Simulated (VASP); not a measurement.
Data:

```
CELL_PARAMETERS angstrom
      0.00000     2.70385     2.70385
      2.70385     0.00000     2.70385
      2.70385     2.70385     0.00000
ATOMIC_POSITIONS crystal
  Cu 0.75000 0.75000 0.75000
  Cu 0.25000 0.25000 0.25000
  S  0.00000 0.00000 0.00000
```

All values below come from LDA (Ceperley-Alder, Perdew-Zunger), VASP's LDA PAW potentials (set 64) (plane waves; VASP). Numerical set-up: 400 eV cut-off, Gaussian smearing of 0.050 eV, potentials Cu S.

Q: Give the energies of band 3 and bands 5 to 17 at the high-symmetry points, in eV from the Fermi level.

A: 
```csv
band,Γ,X,U,L,W
3,-6.37,-5.90,-6.95,-6.07,-7.48
5,-4.39,-4.31,-4.19,-3.64,-4.21
6,-4.39,-4.28,-3.93,-3.64,-3.90
7,-2.73,-4.03,-3.88,-3.36,-3.90
8,-2.73,-3.23,-3.23,-3.33,-3.23
9,-2.73,-3.23,-3.15,-3.33,-3.23
10,-2.20,-2.66,-3.05,-3.24,-3.04
11,-2.20,-2.66,-2.88,-3.24,-2.91
12,-0.78,-2.63,-2.80,-3.07,-2.84
13,0.00,-2.23,-1.94,-0.64,-1.97
14,0.00,-1.98,-1.77,-0.64,-1.97
15,0.00,1.62,1.89,0.64,4.08
16,3.11,1.89,4.19,4.45,4.64
17,3.11,7.84,6.27,4.45,4.64
```

It has no gap at this level: it comes out as a metal or semimetal.

The structure comes from a computed database's Cu2S entry (Fm-3m); how it stands against other phases isn't given here. It was relaxed first, which changed the volume by -8 %.
